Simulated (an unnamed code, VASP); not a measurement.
# AlP in two plane-wave programs, part 3 of 3

Wanted: the spread between two codes on one cell, functional and k mesh. The cell is taken from a series of runs on this material, whose earlier steps may have relaxed, scaled, displaced or heated it; both programs get it as it stands.

VASP 6.6.1 and the unnamed code.

So far: The structure; the unnamed code: zone-centre phonons, PBE, pair 1; VASP: zone-centre phonons, PBE, pair 1; Side by side.

## Step 5: VASP: zone-centre phonons, PBE, pair 2

Level of this step: PBE; plane waves and PAW (Al, P) (VASP).

Second derivatives magnify differences that forces hide, and they need a tight electronic threshold.

The input, INCAR:

```
SYSTEM = AlP
PREC = Accurate
ENCUT = 500
EDIFF = 1E-08
NELM = 120
ISMEAR = 0
SIGMA = 0.01
LREAL = .FALSE.
ALGO = Normal
GGA = PE
NBANDS = 10
LORBIT = 11
LWAVE = .FALSE.
LCHARG = .FALSE.
ISIF = 2
IBRION = 8
LASPH = .TRUE.
GGA_COMPAT = .FALSE.
EFERMI = MIDGAP
NELMDL = -8
KPAR = 2
```

The input, POSCAR:

```
AlP
1.0
    3.9391964368      0.0000000000      0.0000000000
   -1.9695982184      3.4796730684      0.0000000000
    0.0000000000      0.0000000000     24.4000000000
Al P
1 1
Direct
    0.3343894377      0.6687788755      0.4098360656
    0.6656105622      0.3312211245      0.4098360656
```

The input, KPOINTS:

```
Automatic mesh
0
Gamma
9 9 1
0 0 0
```

PAW data sets: Al and P (PBE family, release 64).

Launch:

```
mpirun -np 2 vasp_std
```

Numbers of over 12 decimals in the logs are rounded to 6 here.

The log of the run:

```text
[... set-up lines as in an earlier step ...]
 entering main loop
       N       E                     dE             d eps       ncg     rms          rms(c)
DAV:   1     0.412314259261E+02    0.41231E+02   -0.20935E+03   500   0.470E+02
DAV:   2    -0.460148260183E+01   -0.45833E+02   -0.41492E+02   734   0.789E+01
DAV:   3    -0.985872530325E+01   -0.52572E+01   -0.52477E+01   694   0.331E+01
DAV:   4    -0.997234187779E+01   -0.11362E+00   -0.11357E+00   786   0.621E+00
[...]
DAV:  26    -0.931890111256E+01   -0.23030E-07   -0.88179E-11   748   0.487E-05    0.162E-05
DAV:  27    -0.931890112641E+01   -0.13856E-07   -0.11079E-10   604   0.393E-05    0.168E-05
DAV:  28    -0.931890112696E+01   -0.55343E-09    0.51534E-11   720   0.110E-05
   1 F= -.93189011E+01 E0= -.93189011E+01  d E =0.000000E+00
 Linear response reoptimize wavefunctions to high precision
DAV:   1    -0.931890112709E+01   -0.12074E-09    0.58730E-11   626   0.558E-06
DAV:   2    -0.931890112708E+01    0.47748E-11    0.59337E-11   724   0.941E-07
 Linear response DOF=           6
 Linear response progress:
[...]
RMM:  11    -0.510791612340E-01   -0.85102E-07   -0.24603E-09   958   0.740E-05    0.165E-05
RMM:  12    -0.510791366804E-01    0.24554E-07   -0.32047E-08  1017   0.561E-05    0.813E-06
RMM:  13    -0.510791300233E-01    0.66571E-08   -0.98190E-08  1044   0.624E-05    0.981E-06
 first order change of Fermi-energy  -0.75722E-02
 force on displaced ion       2 direction 2 :   0.000 -13.231   0.000
 Linear response progress:
  Degree of freedom:   6/  6
       N       E                     dE             d eps       ncg     rms          rms(c)
RMM:   1    -0.664518796008E-01   -0.66452E-01    0.53697E-02   951   0.139E+00
RMM:   2    -0.668574549339E-01   -0.40558E-03   -0.25559E-03   827   0.293E-01    0.507E-02
RMM:   3    -0.669420477268E-01   -0.84593E-04   -0.28561E-04   921   0.797E-02    0.344E-02
RMM:   4    -0.669939766319E-01   -0.51929E-04   -0.45602E-05   959   0.263E-02    0.213E-02
[...]
RMM:  14    -0.669765443816E-01   -0.94294E-07   -0.62153E-09  1059   0.985E-05    0.459E-06
RMM:  15    -0.669765038781E-01    0.40504E-07   -0.18431E-08  1050   0.656E-05    0.551E-06
RMM:  16    -0.669765118926E-01   -0.80146E-08    0.66631E-08  1024   0.501E-05    0.943E-07
 first order change of Fermi-energy  -0.10330E-04
 force on displaced ion       2 direction 3 :   0.000  -0.000  -0.302
 Linear response finished
```

OUTCAR, selected parts (step 5):

```text
  Total       -0.5658363     -1.2465760     -0.0049485      0.0000000      0.0000000      0.0000000
  in kB       -2.7106005     -5.9716377     -0.0237057      0.0000000      0.0000000      0.0000000
  external PRESSURE =      -2.9019813 kB  Pullay stress =       0.0000000 kB

 POSITION                                       TOTAL-FORCE (eV/Angst)
 -----------------------------------------------------------------------------------
     -0.00000      2.32713     10.00000         0.000000     -0.000370      0.000000
      1.96960      1.15254     10.00000        -0.000000      0.000370      0.000000
 -----------------------------------------------------------------------------------
    total drift:                               -0.000000      0.000011      0.000002

[... 1 part as in an earlier step ...]

[... 1 further part left out ...]
```

## Step 6: unnamed code: zone-centre phonons, PBE, pair 2

The same cell, functional and mesh now go to the unnamed code, which takes its cutoff from its data sets.

The cell is taken from a series of runs on this material, whose earlier steps may have relaxed, scaled, displaced or heated it; both programs get it as it stands.

The input, input.yaml:

```yaml
crystal:
  lattice:
    - [3.9391964368, 0.0, 0.0]
    - [-1.9695982184, 3.4796730684, 0.0]
    - [0.0, 0.0, 24.4]
  atoms:
    - { symbol: Al, position: [0.3343894377, 0.6687788755, 0.4098360656] }
    - { symbol: P, position: [0.6656105623, 0.3312211245, 0.4098360656] }
  periodic: [true, true, false]
kpoints:
  mp_grid: { grid: [9, 9, 1] }
hamiltonian:
  xc: pbe
  pseudopotentials: { kind: paw, paw: { folder: soft_1 } }
scf:
  occupations: { method: fixed }
output:
  eigenvalues: true
phonons:
  method: dfpt
```

Launch:

```
dft run input.yaml --threads 4 --pin off --max-ram 16384MiB --backend cpu --events-out ev --progress --plain --runs-dir out
```

The log of the run:

```text
[...]
Crystal: 2 atoms, lattice volume = 334.454 Å³
Basis set: ecut = 420 eV, 6597 PW (Γ), exchange–correlation on 54×54×360 points (8 copies of the dense FFT grid, shifted against one another)
Bands: 8, of which v1, the nominal top of the filled ones, is band 4 counted from 1 (3 counted from 0)
Symmetry: 4 space group operations
k-points: 25 of 81 (irreducible under 2 space group operations, time reversal used)
[...]
E sigma→0 (E₀):  -1293.385802 eV
Fermi energy:    -5.345165 eV
[...]
--- Band table (eV; the first three rows and the last of 25) ---
[...]
° read free of the cell's end (the report's vacuum.weakly_bound_levels)
[...]
ASR residual: 1.113e-4 → 0.000e0 eV/Å²; symmetrization residual: 2.712e-6 eV/Å²
[...]
ASR residual per site (eV/Å²): 3.30e-6 1.11e-4
  Γ frequencies (cm⁻¹): 0.00 0.00 0.00 78.76 500.15 503.35
[...]
[key lines of the parts left out:]
SCF converged after 11 iterations
Free energy (F): -1293.385802 eV
```

Elapsed: 9.1 s, on 4 threads of Arm Neoverse V2, shared host; peak memory 0.72 GiB.

## Step 7: Differences

Compared:

```tsv
quantity	unnamed code	VASP	difference
optical mode 1 (cm⁻¹)	78.8	75.2	+4.79 %
optical mode 2 (cm⁻¹)	500.1	499.5	+0.14 %
optical mode 3 (cm⁻¹)	503.4	502.8	+0.12 %
```

Modes are paired by rising frequency, not by their patterns, so a pair may set unlike modes beside each other; they are those without the splitting of longitudinal modes. Where the cell holds vacuum, a pressure given here is an average over it and none of the material.

## Step 8: VASP: zone-centre phonons, PBE, pair 3

Second derivatives magnify differences that forces hide, and they need a tight electronic threshold.

INCAR is that of step 5.

The input, POSCAR:

```
AlP
1.0
    3.9391964368      0.0000000000      0.0000000000
   -1.9695982184      3.5137875102      0.0000000000
    0.0000000000      0.0000000000     24.4000000000
Al P
1 1
Direct
    0.3348312866      0.6696625732      0.4098360656
    0.6651687134      0.3303374268      0.4098360656
```

KPOINTS is that of step 5.

Launch:

```
mpirun -np 2 vasp_std
```

The log of the run:

```text
[... set-up lines as in an earlier step ...]
 entering main loop
       N       E                     dE             d eps       ncg     rms          rms(c)
DAV:   1     0.416833274204E+02    0.41683E+02   -0.20904E+03   500   0.468E+02
DAV:   2    -0.441686226767E+01   -0.46100E+02   -0.42133E+02   714   0.783E+01
DAV:   3    -0.982482648629E+01   -0.54080E+01   -0.53965E+01   706   0.331E+01
DAV:   4    -0.995018657720E+01   -0.12536E+00   -0.12527E+00   790   0.614E+00
[...]
DAV:  26    -0.930387919616E+01   -0.19431E-07   -0.10094E-10   746   0.608E-05    0.488E-05
DAV:  27    -0.930387920709E+01   -0.10924E-07   -0.59310E-11   590   0.441E-05    0.390E-05
DAV:  28    -0.930387920987E+01   -0.27798E-08    0.25105E-11   672   0.241E-05
   1 F= -.93038792E+01 E0= -.93038792E+01  d E =0.000000E+00
 Linear response reoptimize wavefunctions to high precision
DAV:   1    -0.930387921001E+01   -0.14450E-09    0.59592E-11   694   0.727E-06
DAV:   2    -0.930387921000E+01    0.10800E-10    0.66100E-11   670   0.155E-06
 Linear response DOF=           6
 Linear response progress:
[...]
RMM:  11    -0.510220041537E-01   -0.74704E-07   -0.44641E-09   980   0.607E-05    0.143E-05
RMM:  12    -0.510219795486E-01    0.24605E-07    0.10917E-08  1027   0.448E-05    0.714E-06
RMM:  13    -0.510219698111E-01    0.97375E-08    0.47786E-08  1035   0.594E-05    0.942E-06
 first order change of Fermi-energy  -0.10289E-01
 force on displaced ion       2 direction 2 :   0.000 -12.587   0.000
 Linear response progress:
  Degree of freedom:   6/  6
       N       E                     dE             d eps       ncg     rms          rms(c)
RMM:   1    -0.661779382696E-01   -0.66178E-01    0.53468E-02   944   0.139E+00
RMM:   2    -0.665815608247E-01   -0.40362E-03   -0.25582E-03   832   0.293E-01    0.497E-02
RMM:   3    -0.666687952830E-01   -0.87234E-04   -0.27671E-04   917   0.791E-02    0.339E-02
RMM:   4    -0.667208069955E-01   -0.52012E-04   -0.42855E-05   958   0.260E-02    0.210E-02
[...]
RMM:  14    -0.667058439863E-01   -0.10152E-06    0.65126E-09  1056   0.729E-05    0.703E-06
RMM:  15    -0.667058020989E-01    0.41887E-07   -0.18473E-08  1048   0.457E-05    0.565E-06
RMM:  16    -0.667058070715E-01   -0.49726E-08   -0.39968E-08  1022   0.318E-05    0.856E-07
 first order change of Fermi-energy  -0.16743E-04
 force on displaced ion       2 direction 3 :   0.000   0.000  -0.369
 Linear response finished
```

From OUTCAR (step 8):

```text
  Total       -0.8029034     -1.8382551     -0.0049063      0.0000000      0.0000000      0.0000000
  in kB       -3.8089116     -8.7205407     -0.0232752      0.0000000      0.0000000      0.0000000
  external PRESSURE =      -4.1842425 kB  Pullay stress =       0.0000000 kB

 POSITION                                       TOTAL-FORCE (eV/Angst)
 -----------------------------------------------------------------------------------
      0.00000      2.35305     10.00000         0.000000     -0.000389      0.000000
      1.96960      1.16074     10.00000        -0.000000      0.000389      0.000000
 -----------------------------------------------------------------------------------
    total drift:                               -0.000000     -0.000088      0.000002

[... 1 part as in an earlier step ...]

[... 1 further part left out ...]
```

## Step 9: unnamed code: zone-centre phonons, PBE, pair 3

The same cell, functional and mesh now go to the unnamed code, which takes its cutoff from its data sets.

The cell is taken from a series of runs on this material, whose earlier steps may have relaxed, scaled, displaced or heated it; both programs get it as it stands.

input.yaml, the sections that differ from step 6:

```yaml
crystal:
  lattice:
    - [3.9391964368, 0.0, 0.0]
    - [-1.9695982184, 3.5137875102, 0.0]
    - [0.0, 0.0, 24.4]
  atoms:
    - { symbol: Al, position: [0.3348312866, 0.6696625732, 0.4098360656] }
    - { symbol: P, position: [0.6651687134, 0.3303374268, 0.4098360656] }
  periodic: [true, true, false]
# kpoints, hamiltonian, scf, output, phonons: as in step 6
```

Launch:

```
dft run input.yaml --threads 4 --pin off --max-ram 16384MiB --backend cpu --events-out ev --progress --plain --runs-dir out
```

The log of the run:

```text
[...]
Crystal: 2 atoms, lattice volume = 337.733 Å³
Basis set: ecut = 420 eV, 6653 PW (Γ), exchange–correlation on 54×54×360 points (8 copies of the dense FFT grid, shifted against one another)
Bands: 8, of which v1, the nominal top of the filled ones, is band 4 counted from 1 (3 counted from 0)
Symmetry: 4 space group operations
k-points: 25 of 81 (irreducible under 2 space group operations, time reversal used)
[...]
E sigma→0 (E₀):  -1293.370993 eV
Fermi energy:    -5.341830 eV
[...]
--- Band table (eV; the first three rows and the last of 25) ---
[...]
° read free of the cell's end (the report's vacuum.weakly_bound_levels)
[...]
ASR residual: 3.756e-5 → 0.000e0 eV/Å²; symmetrization residual: 2.652e-6 eV/Å²
[...]
ASR residual per site (eV/Å²): 1.31e-5 3.76e-5
  Γ frequencies (cm⁻¹): 0.00 0.00 0.00 86.74 487.87 493.79
[...]
[key lines of the parts left out:]
SCF converged after 10 iterations
Free energy (F): -1293.370993 eV
```

Elapsed: 9.2 s, on 4 threads of Arm Neoverse V2, shared host; peak memory 0.72 GiB.

## Step 10: Comparison

Both answers:

```tsv
quantity	unnamed code	VASP	difference
optical mode 1 (cm⁻¹)	86.7	83.1	+4.34 %
optical mode 2 (cm⁻¹)	487.9	487.2	+0.15 %
optical mode 3 (cm⁻¹)	493.8	493.2	+0.12 %
```

Modes are paired by rising frequency, not by their patterns, so a pair may set unlike modes beside each other; they are those without the splitting of longitudinal modes. Where the cell holds vacuum, a pressure given here is an average over it and none of the material.

## Step 11: Results

| Item | Value |
| --- | --- |
| r.m.s. difference of the optical zone-centre modes, each program's sorted by frequency (zone-centre phonons, PBE, pair 1) | 2.2 cm⁻¹ |
| difference in optical mode 1 (zone-centre phonons, PBE, pair 1) | +4.5 % |
| r.m.s. difference of the optical zone-centre modes, each program's sorted by frequency (zone-centre phonons, PBE, pair 2) | 2.1 cm⁻¹ |
| difference in optical mode 1 (zone-centre phonons, PBE, pair 2) | +4.8 % |
| r.m.s. difference of the optical zone-centre modes, each program's sorted by frequency (zone-centre phonons, PBE, pair 3) | 2.2 cm⁻¹ |
| difference in optical mode 1 (zone-centre phonons, PBE, pair 3) | +4.3 % |

The r.m.s. difference of the optical zone-centre modes, each program's sorted by frequency is 2.2 cm⁻¹ (zone-centre phonons, PBE, pair 1). Among the rows given in per cent, the largest difference of the zone-centre phonons, PBE, pair 1 pair is in optical mode 1, +4.5 %. Among the rows given in per cent, the largest difference of the zone-centre phonons, PBE, pair 2 pair is in optical mode 1, +4.8 %. Among the rows given in per cent, the largest difference of the zone-centre phonons, PBE, pair 3 pair is in optical mode 1, +4.3 %. 5 further pairs of this series are not shown here. How closely two codes agree says nothing of how well the functional describes the real material.

[Lines on the potential files, build, host, timing and source positions are cut from VASP's logs without a mark.]

[Logs are printed without paths, hosts, clocks, repeated set-up lines and the standing remarks that a program may print on its own settings, such as how far it seeks lower states.]

[Hosts, paths, dates, database ids (printed as entryN), source tags and the programs' standing remarks are cut or masked in the printed files.]

[VASP runs that did not converge can be left out without a line of their own.]
